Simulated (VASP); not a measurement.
```yaml
crystal:
  lattice:
    - [0.00000, 2.88859, 2.88859]
    - [2.88859, 0.00000, 2.88859]
    - [2.88859, 2.88859, 0.00000]
  atoms:
    - { symbol: Eu, position: [0.00000, 0.00000, 0.00000] }
    - { symbol: S, position: [0.50000, 0.50000, 0.50000] }
```

Computed with PBEsol GGA, VASP's PBE PAW potentials (set 64) (plane waves; VASP 6.6.1). Run with 400 eV cut-off, 10×10×10 Γ-centred mesh, Gaussian smearing of 0.010 eV, potentials Eu_2 S.

The 4f electrons are frozen in the core of the lanthanide potential, so 4f levels, which can set the real gap, and their magnetism are missing.

Question: The job: EuS (rock salt), 2 atoms, PBEsol, optics run with many empty bands, 400 eV, 10×10×10 Γ-centred mesh. Roughly how much core time does it take on a busy server core?

Answer: About 40 core-seconds (one run on a shared machine, a rough figure). It had 47 irreducible k-points, 33 bands, up to 895 plane waves and 13 electronic steps.

The compound is EuS in the rock salt structure. It was relaxed first, which changed the volume by -9 %.
